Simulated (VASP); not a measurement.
# BeCdO2 (P-4m2) in VASP: a series of runs

The runs below take BeCdO2 through single point, relaxation of the atoms, with PBE.

Everything below comes from runs of VASP 6.6.1. Logs are shortened: lines on timing, memory, paths and dates and some standing lists are left out, and cuts for length are marked.

## (1) The structure

The structure is tetragonal, space group P-4m2 (No. 115). Conventional cell: a = 3.015 Å, b = 3.015 Å, c = 4.870 Å, α = 90.00°, β = 90.00°, γ = 90.00°. Be (site symmetry -4m2) has 4 O at 1.72 Å as nearest neighbours. Cd (site symmetry -4m2) has 4 O at 2.20 Å as nearest neighbours. Around O (site symmetry 2mm) lie 2 Be at 1.72 Å.

The cell was built by a generator and needn't be a form met in nature.

## (2) Single point, PBE

The input, INCAR:

```
  ALGO = Normal
  EDIFF = 1E-7
  ENCUT = 520
  GGA = PE
  ISIF = 2
  ISMEAR = 0
  LASPH = T
  LCHARG = F
  LREAL = F
  LWAVE = F
  NBANDS = 21
  NELM = 100
  PREC = Accurate
  SIGMA = 0.01
```

The input, KPOINTS:

```
k-points
0
Gamma
  8 8 6
```

The input, POSCAR:

```
BeCdO2
1.0
    3.0149349690      0.0000000000      0.0000000000
    0.0000000000      3.0149349690      0.0000000000
    0.0000000000      0.0000000000      4.8697576610
Be Cd O
1 1 2
Direct
    0.0000000000      0.0000000000      0.0000000000
    0.5000000000      0.5000000000      0.5000000000
    0.0000000000      0.5000000000      0.1721098473
    0.5000000000      0.0000000000      0.8278901527
```

Potentials or basis: VASP PAW PBE potentials, release 64 (Be, Cd, O).

Launch:

```
$ cat potpaw_PBE.64/Be/POTCAR potpaw_PBE.64/Cd/POTCAR potpaw_PBE.64/O/POTCAR > POTCAR
$ mpirun -np 1 vasp_std > vasp.out
```

OUTCAR:

```text
EDIFF = 1E-7
   ENCUT = 520
   GGA = PE
   ISIF = 2
   ISMEAR = 0
   LASPH = T
   LREAL = F
   NELM = 100
   PREC = Accurate

 ion  position               nearest neighbor table
   1  0.000  0.000  0.000-   3 1.72   4 1.72   3 1.72   4 1.72
   2  0.500  0.500  0.500-   3 2.20   4 2.20   4 2.20   3 2.20
   3  0.000  0.500  0.172-   1 1.72   1 1.72   2 2.20   2 2.20
   4  0.500  0.000  0.828-   1 1.72   1 1.72   2 2.20   2 2.20

  LATTYP: Found a simple tetragonal cell.
 ALAT       =     3.0149349690
 C/A-ratio  =     1.6152115091

  Lattice vectors:

 A1 = (   3.0149349690,   0.0000000000,   0.0000000000)
 A2 = (   0.0000000000,   3.0149349690,   0.0000000000)
 A3 = (   0.0000000000,   0.0000000000,   4.8697576610)

Analysis of symmetry for initial positions (statically):
=====================================================================
 Subroutine PRICEL returns:
 Original cell was already a primitive cell.

 Routine SETGRP: Setting up the symmetry group for a
 simple tetragonal supercell.

 Subroutine GETGRP returns: Found  8 space group operations
 (whereof  8 operations were pure point group operations)
 out of a pool of 16 trial point group operations.

The static configuration has the point symmetry D_2d.

Analysis of symmetry for dynamics (positions and initial velocities):
=====================================================================
 Subroutine PRICEL returns:
 Original cell was already a primitive cell.

 Routine SETGRP: Setting up the symmetry group for a
 simple tetragonal supercell.

 Subroutine GETGRP returns: Found  8 space group operations
 (whereof  8 operations were pure point group operations)
 out of a pool of 16 trial point group operations.

The dynamic configuration has the point symmetry D_2d.

 Subroutine INISYM returns: Found  8 space group operations
 (whereof  8 operations are pure point group operations),
 and found     1 'primitive' translations

----------------------------------------------------------------------------------------

                                     Primitive cell

  volume of cell :      44.2653

  direct lattice vectors                    reciprocal lattice vectors
     3.014934969  0.000000000  0.000000000     0.331682113  0.000000000  0.000000000
     0.000000000  3.014934969  0.000000000     0.000000000  0.331682113  0.000000000
[... 84 lines left out ...]
   LNONCOLLINEAR =      F non collinear calculations
   LSORBIT =      F    spin-orbit coupling
   LASPH  =      T    aspherical Exc in radial PAW
   ENCUT  =  520.0 eV  38.22 Ry    6.18 a.u.   5.61  5.61  9.05*2*pi/ulx,y,z
   NELM   =    100;   NELMIN=  2; NELMDL= -5     # of ELM steps
   EDIFF  = 0.1E-06   stopping-criterion for ELM
   LREAL  =      F    real-space projection
   EDIFFG = 0.1E-05   stopping-criterion for IOM
   NSW    =      0    number of steps for IOM
   IBRION =     -1    ionic relax: 0-MD 1-quasi-New 2-CG
   NFREE  =      0    steps in history (QN), initial steepest desc. (CG)
   ISIF   =      2    stress and relaxation
   ISYM   =      2    0-nonsym 1-usesym 2-fastsym
   POTIM  = 0.5000    time-step for ionic-motion
   TEBEG  =    0.0;   TEEND  =   0.0 temperature during run
   PSTRESS=    0.0 pullay stress
   NELECT =      26.0000    total number of electrons
   NUPDOWN=      -1.0000    fix difference up-down
   EMIN   =  10.00;   EMAX   =-10.00  energy-range for DOS
   EFERMI =   0.00;   METHOD = LEGACY
   ISMEAR =     0;   SIGMA  =   0.01  broadening in eV -4-tet -1-fermi 0-gaus
   EFERMI_NEDOS =   21; number of points for ismear=-14 and -15
   IALGO  =     38    algorithm
   IMIX   =      4    mixing-type and parameters
     AMIX     =   0.40;   BMIX     =  1.00
     AMIX_MAG =   1.60;   BMIX_MAG =  1.00
  volume/ion in A,a.u.               =      11.07        74.68
  Fermi-wavevector in a.u.,A,eV,Ry     =   1.371023  2.590859 25.574941  1.879705
  Thomas-Fermi vector in A             =   2.496757
   LORBIT       =      0    0 simple, 1 ext, 2 COOP (PROOUT), +10 PAW based schemes
   GGA     = PE    functional components
   LHFCALC =     F    Hartree Fock is set to
   AEXX    =    0.0000 exact exchange contribution
   IVDW    =     0    specifies the selected vdW correction
   LEPSILON=     F    determine dielectric tensor
   LRPA    =     F    only Hartree local field effects (RPA)
 non-spin polarized calculation
 Gauss-broadening in eV      SIGMA  =   0.01
  energy-cutoff  :      520.00
  volume of cell :       44.27
 maximum number of plane-waves:      1208
 NGX is ok and might be reduce to    24
   NGX = 11   NGY = 11   NGZ = 19

 number of electron      26.0000010 magnetization

 Free energy of the ion-electron system (eV)
  ---------------------------------------------------
  ext. energy  EPLUGINS =         0.00000000
  ---------------------------------------------------
  free energy    TOTEN  =       -21.04223202 eV

  energy without entropy =      -21.04223202  energy(sigma->0) =      -21.04223202

 E-fermi :   2.2270     XC(G=0): -10.9112

 val. band max:        2.0920623871   @ k =   0.0000   0.0000   0.0000
 cond. band min:       3.0145720548   @ k =   0.0000   0.0000   0.0000
 fundamental gap:      0.9225096677
 Fermi energy:         2.2269998626

 k-point     1 :       0.0000    0.0000    0.0000
  band No.  band energies     occupation
      1     -15.8048      2.00000
      2     -14.4723      2.00000
      3      -5.7376      2.00000
      4      -5.3334      2.00000
      5      -4.7836      2.00000
      6      -4.7836      2.00000
[... 565 lines left out ...]
     20      16.0207      0.00000
     21      17.9934      0.00000

 [... further k-points ...]
[... 5 lines left out ...]
  --------------------------------------------------------------------------------------
  -------------------------------------------------------------------------------------
  Total        0.1864254      0.1864254      0.2115626      0.0000000      0.0000000     -0.0000000
  in kB        6.7476492      6.7476492      7.6574868      0.0000000      0.0000000     -0.0000000
  external PRESSURE =       7.0509284 kB  Pullay stress =       0.0000000 kB

 VOLUME and BASIS-vectors are now :
 -----------------------------------------------------------------------------
  energy-cutoff  :      520.00
  volume of cell :       44.27
      direct lattice vectors                 reciprocal lattice vectors
     3.014934969  0.000000000  0.000000000     0.331682113  0.000000000  0.000000000
     0.000000000  3.014934969  0.000000000     0.000000000  0.331682113  0.000000000
     0.000000000  0.000000000  4.869757661     0.000000000  0.000000000  0.205349028

 POSITION                                       TOTAL-FORCE (eV/Angst)
 -----------------------------------------------------------------------------------
      0.00000      0.00000      0.00000        -0.000000     -0.000000      0.000000
      1.50747      1.50747      2.43488        -0.000000      0.000000      0.000000
      0.00000      1.50747      0.83813        -0.000000     -0.000000     -0.110078
      1.50747      0.00000      4.03162         0.000000     -0.000000      0.110078
 -----------------------------------------------------------------------------------
    total drift:                                0.000000      0.000000     -0.000000

  FREE ENERGIE OF THE ION-ELECTRON SYSTEM (eV)
  ---------------------------------------------------
  free  energy   TOTEN  =       -21.0422320182 eV

  energy  without entropy=      -21.0422320182  energy(sigma->0) =      -21.04223202
```

OSZICAR:

```text
N       E                     dE             d eps       ncg     rms          rms(c)
DAV:   1     0.176562638170E+03    0.17656E+03   -0.14448E+04  2520   0.122E+03
DAV:   2    -0.159508855885E+02   -0.19251E+03   -0.18373E+03  2872   0.319E+02
DAV:   3    -0.251583425007E+02   -0.92075E+01   -0.91611E+01  3043   0.755E+01
DAV:   4    -0.252094013977E+02   -0.51059E-01   -0.51047E-01  2704   0.606E+00
DAV:   5    -0.252095936575E+02   -0.19226E-03   -0.19226E-03  3063   0.355E-01    0.129E+01
DAV:   6    -0.210351916046E+02    0.41744E+01   -0.90267E+00  3585   0.544E+01    0.957E+00
DAV:   7    -0.211141579509E+02   -0.78966E-01   -0.21912E+00  2855   0.115E+01    0.563E+00
DAV:   8    -0.210729742418E+02    0.41184E-01   -0.47736E-01  2951   0.514E+00    0.141E+00
DAV:   9    -0.210435290208E+02    0.29445E-01   -0.11425E-01  3161   0.269E+00    0.333E-01
DAV:  10    -0.210423606565E+02    0.11684E-02   -0.22278E-02  2886   0.140E+00    0.170E-01
DAV:  11    -0.210422547827E+02    0.10587E-03   -0.33667E-03  2802   0.643E-01    0.103E-01
DAV:  12    -0.210422296483E+02    0.25134E-04   -0.57437E-04  2745   0.184E-01    0.497E-02
DAV:  13    -0.210422333291E+02   -0.36808E-05   -0.19199E-05  2810   0.377E-02    0.228E-02
DAV:  14    -0.210422319842E+02    0.13449E-05   -0.17680E-05  2970   0.352E-02    0.531E-03
DAV:  15    -0.210422320727E+02   -0.88516E-07   -0.13669E-06  2748   0.102E-02    0.352E-03
DAV:  16    -0.210422320182E+02    0.54477E-07   -0.66456E-08  2246   0.245E-03
   1 F= -.21042232E+02 E0= -.21042232E+02  d E =-.246180E-83
```

stdout:

```text
POSCAR found type information on POSCAR BeCdO
 POSCAR found :  3 types and       4 ions
 scaLAPACK will be used
 LDA part: xc-table for (Slater+PW92), standard interpolation
 POSCAR, INCAR and KPOINTS ok, starting setup
 FFT: planning ... GRIDC
 FFT: planning ... GRID_SOFT
 FFT: planning ... GRID
 WAVECAR not read
 entering main loop
```

It took 28 s on 1 thread of Intel Xeon 6975P-C (Granite Rapids), shared host; peak memory 0.19 GiB.

Results:

| Item | Value |
| --- | --- |
| Free energy | -21.0422 eV |
| Pressure | 0.7 GPa |
| Largest force | 0.110 eV/Å |
| Band gap on the k mesh | 0.92 eV, direct |

Forces in eV/Å, atoms in the order of the input:
```
Be   0.000  0.000  0.000
Cd   0.000  0.000  0.000
O    0.000  0.000 -0.110
O    0.000  0.000  0.110
```

Stress tensor (GPa, compression positive):
```
0.67 0.00 0.00
0.00 0.67 0.00
0.00 0.00 0.77
```

Levels at points of the mesh, in eV from the valence-band top:
```
           k point  band 9  band 10  band 11  band 12  band 13  band 14  band 15  band 16  band 17  band 18
(0.00, 0.00, 0.00)   -2.84    -2.84    -1.59     0.00     0.00     0.92     6.34    10.90    13.17    13.26
(0.50, 0.00, 0.00)   -3.86    -2.46    -2.24    -2.11    -0.30     4.67     5.23     9.15    11.31    12.99
(0.50, 0.50, 0.00)   -3.14    -2.97    -1.98    -1.98    -1.53     5.12     5.12     8.39     9.92    13.10
(0.00, 0.00, 0.50)   -2.59    -2.40    -2.40    -0.43    -0.43     3.14     5.77     8.28    13.06    13.47
(0.50, 0.00, 0.50)   -4.42    -2.13    -1.12    -1.09    -0.23     4.35     4.61    10.04    10.41    11.83
(0.50, 0.50, 0.50)   -3.37    -2.82    -2.62    -2.62    -1.59     6.94     6.94     8.81     9.98    10.64
```

PBE gaps usually lie below the measured ones, often by a third to a half.

## (3) Relaxation of the atoms, PBE (strain zz of -0.005, ions relaxed)

The input, INCAR:

```
SYSTEM = BeCdO2
ALGO = Normal ; EDIFF = 1E-6
EDIFFG = -0.002 ; ENCUT = 520
GGA = PE ; IBRION = 2
ISIF = 2 ; ISMEAR = 0
LASPH = .True. ; LCHARG = .False.
LREAL = .False. ; LWAVE = .False.
NELM = 80 ; NSW = 50
PREC = Accurate ; SIGMA = 0.01
```

The input, KPOINTS:

```
k-points
0
Gamma
  6 6 4
  0 0 0
```

POSCAR: that of step 2 with these lines changed.

```diff
@@ -4,3 +4,3 @@
     0.0000000000      3.0149349690      0.0000000000
-    0.0000000000      0.0000000000      4.8697576610
+    0.0000000000      0.0000000000      4.8454088727
 Be Cd O
```

Potentials or basis: VASP PAW PBE potentials, release 64 (Be, Cd, O).

Launch:

```
$ cat potpaw_PBE.64/Be/POTCAR potpaw_PBE.64/Cd/POTCAR potpaw_PBE.64/O/POTCAR > POTCAR
$ mpirun -np 1 vasp_std > vasp.out
```

Wall time 23 s (1 thread of Intel Xeon 6975P-C (Granite Rapids), shared host); peak memory 0.16 GiB.

It converged, with:

```yaml
Free_energy: -21.0398 eV
Energy_gained_by_relaxing: 0.3 meV/atom
Ionic_steps: 3
Pressure_after_relaxing: 1.4 GPa
Band_gap_on_the_k_mesh: 0.92 eV, direct
```

Stress tensor (GPa, compression positive):
```
1.26 0.00 0.00
0.00 1.26 0.00
0.00 0.00 1.69
```

Step by step:
```tsv
step	energy change (eV)	largest force (eV/Å)	pressure (GPa)
1	0.0000	0.1469	1.55
2	-0.0011	0.0084	1.42
3	-0.0011	0.0017	1.40
```

Final structure:
```
Be Cd O
1.0
     3.01493    0.00000    0.00000
     0.00000    3.01493    0.00000
     0.00000    0.00000    4.84541
Be Cd O
1 1 2
Cartesian
  0.0000 0.0000 0.0000
  1.5075 1.5075 2.4227
  0.0000 1.5075 0.8264
  1.5075 0.0000 4.0190
```

Levels at points of the mesh, in eV from the valence-band top:
| k point | band 10 | band 11 | band 12 | band 13 | band 14 | band 15 | band 16 | band 17 |
| --- | --- | --- | --- | --- | --- | --- | --- | --- |
| (0.00, 0.00, 0.00) | -2.90 | -1.62 | 0.00 | 0.00 | 0.92 | 6.37 | 10.99 | 13.26 |
| (0.50, 0.00, 0.00) | -2.45 | -2.24 | -2.16 | -0.32 | 4.66 | 5.22 | 9.13 | 11.31 |
| (0.50, 0.50, 0.00) | -3.00 | -1.98 | -1.98 | -1.51 | 5.12 | 5.12 | 8.39 | 9.89 |
| (0.00, 0.00, 0.50) | -2.46 | -2.46 | -0.43 | -0.43 | 3.15 | 5.80 | 8.31 | 13.04 |
| (0.50, 0.00, 0.50) | -2.19 | -1.10 | -1.09 | -0.24 | 4.34 | 4.61 | 10.05 | 10.46 |
| (0.50, 0.50, 0.50) | -2.82 | -2.64 | -2.64 | -1.58 | 6.95 | 6.95 | 8.80 | 9.94 |

## (4) Relaxation of the atoms, PBE (the given cell, ions relaxed)

The input, INCAR:

```
SYSTEM = BeCdO2
PREC     = Accurate       ! precision mode
ENCUT    = 520            ! plane-wave cutoff, eV
EDIFF    = 1E-6           ! SCF threshold, eV
ISMEAR   = 0              ! smearing method
SIGMA    = 0.02           ! smearing width, eV
LREAL    = .FALSE.        ! projectors in reciprocal space
LASPH    = .TRUE.         ! aspherical terms in the spheres
NELM     = 100            ! most SCF steps
ALGO     = Normal         ! electronic algorithm
ISIF     = 2              ! what is computed and relaxed
LWAVE    = .FALSE.        ! write WAVECAR
LCHARG   = .FALSE.        ! write CHGCAR
GGA      = PE             ! functional
IBRION   = 2              ! ionic algorithm
NSW      = 80             ! ionic steps
EDIFFG   = -0.001         ! ionic threshold
```

The input, KPOINTS:

```
regular mesh
0
G
  8 8 6
  0 0 0
```

The input, POSCAR:

```
BeCdO2
1.0
    3.0149349690      0.0000000000      0.0000000000
    0.0000000000      3.0149349690      0.0000000000
    0.0000000000      0.0000000000      4.8697576610
Be Cd O
1 1 2
Direct
    0.0000000000      0.0000000000      0.0000000000
    0.5000000000      0.5000000000      0.5000000000
    0.0000000000      0.5000000000      0.1713443570
    0.5000000000      0.0000000000      0.8286556430
```

Launch:

```
$ cat potpaw_PBE.64/Be/POTCAR potpaw_PBE.64/Cd/POTCAR potpaw_PBE.64/O/POTCAR > POTCAR
$ mpirun -np 1 vasp_std > vasp.out
```

Run time: 29 s. Hardware: 1 thread of Intel Xeon 6975P-C (Granite Rapids), shared host; peak memory 0.18 GiB.

It converged, with:

```yaml
Free_energy: -21.0429 eV
Energy_gained_by_relaxing: 0.0 meV/atom
Ionic_steps: 2
Pressure_after_relaxing: 0.6 GPa
Band_gap_on_the_k_mesh: 0.91 eV, direct
```

Stress tensor (GPa, compression positive):
```
0.66 0.00 0.00
0.00 0.66 0.00
0.00 0.00 0.48
```

Final structure:
```yaml
crystal:
  lattice:
    - [3.01493, 0.00000, 0.00000]
    - [0.00000, 3.01493, 0.00000]
    - [0.00000, 0.00000, 4.86976]
  atoms:
    - { symbol: Be, position: [0.00000, 0.00000, 0.00000] }
    - { symbol: Cd, position: [0.50000, 0.50000, 0.50000] }
    - { symbol: O, position: [0.00000, 0.50000, 0.17096] }
    - { symbol: O, position: [0.50000, 0.00000, 0.82904] }
```

Levels at points of the mesh, in eV from the valence-band top:
```tsv
k point	band 10	band 11	band 12	band 13	band 14	band 15	band 16	band 17
(0.00, 0.00, 0.00)	-2.85	-1.61	0.00	0.00	0.91	6.36	10.92	13.23
(0.50, 0.00, 0.00)	-2.45	-2.24	-2.13	-0.30	4.63	5.19	9.14	11.29
(0.50, 0.50, 0.00)	-2.97	-1.98	-1.98	-1.51	5.11	5.11	8.35	9.89
(0.00, 0.00, 0.50)	-2.42	-2.42	-0.42	-0.42	3.12	5.78	8.28	13.06
(0.50, 0.00, 0.50)	-2.15	-1.11	-1.09	-0.23	4.31	4.57	10.05	10.43
(0.50, 0.50, 0.50)	-2.82	-2.62	-2.62	-1.57	6.92	6.92	8.76	9.94
```

## (5) The runs side by side

| task | cell | k mesh | smearing | gap on the mesh (eV) | pressure (GPa) |
| --- | --- | --- | --- | --- | --- |
| single point | as given | 8 × 8 × 6 | gaussian 0.01 eV | 0.92 | 0.7 |
| relaxation of the atoms | atoms relaxed from: strain zz of -0.005, ions relaxed | 6 × 6 × 4 | gaussian 0.01 eV | 0.92 | 1.4 |
| relaxation of the atoms | atoms relaxed from: the given cell, ions relaxed | 8 × 8 × 6 | gaussian 0.02 eV | 0.91 | 0.6 |

Alike in all rows: level PBE; potentials or basis VASP PAW PBE potentials, release 64 (Be, Cd, O); no spin polarisation; cutoff (eV) 520.

Absolute energies hang on the potentials; compare differences alone.
